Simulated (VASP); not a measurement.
Given:

```
CELL_PARAMETERS angstrom
      3.56409     0.00000     0.00000
      0.00000     3.56409     0.00000
      0.00000     0.00000     3.56409
ATOMIC_POSITIONS crystal
  Al 0.00000 0.00000 0.00000
  Ni 0.00000 0.50000 0.50000
  Ni 0.50000 0.00000 0.50000
  Ni 0.50000 0.50000 0.00000
```
Starting moments (μB, in the order of the record's atoms Al Ni Ni Ni): 0.0 0.3 0.3 0.3.

Level of theory: PBE GGA, VASP's PBE PAW potentials (set 64) (plane waves; VASP). Numerical set-up: 480 eV cut-off, 8×8×8 Γ-centred mesh, first-order Methfessel-Paxton smearing of 0.10 eV, potentials Al Ni.

Energy and stress use the plane-wave basis of the starting cell.

The ions, cell shape and volume at an external pressure of 30.0 GPa are relaxed. What does this cell relax into?

```
CELL_PARAMETERS angstrom
      3.42011     0.00000     0.00000
      0.00000     3.42011     0.00000
      0.00000     0.00000     3.42011
ATOMIC_POSITIONS crystal
  Al 0.00000 0.00000 0.00000
  Ni 0.00000 0.50000 0.50000
  Ni 0.50000 0.00000 0.50000
  Ni 0.50000 0.50000 0.00000
```
Space group Pm-3m (221), at a tolerance of 0.03 Å. The cell ends with 0.00 μB, on the sites 0.00 0.00 0.00 0.00 μB.

How do energy and volume change from the first to the last step?

The energy (σ→0) changes by +115.4 meV/atom and the volume by -11.6 %, in 7 ionic steps.

```tsv
step	E(σ→0) (eV)	max force (eV/Å)	pressure (GPa)	volume (Å³)
1	-21.8931	0.000	0.44	45.27
2	-18.4224	0.000	120.04	32.92
3	-21.4878	0.000	27.63	40.32
4	-21.4439	0.000	29.55	40.07
5	-21.4253	0.000	30.27	39.97
6	-21.4412	0.000	29.56	40.06
7	-21.4314	0.000	30.02	40.01
```

The compound is Ni3Al in the L1_2 structure. This run relaxes it under an external pressure of 30 GPa. Symmetry was kept, so distortions that lower it aren't found.
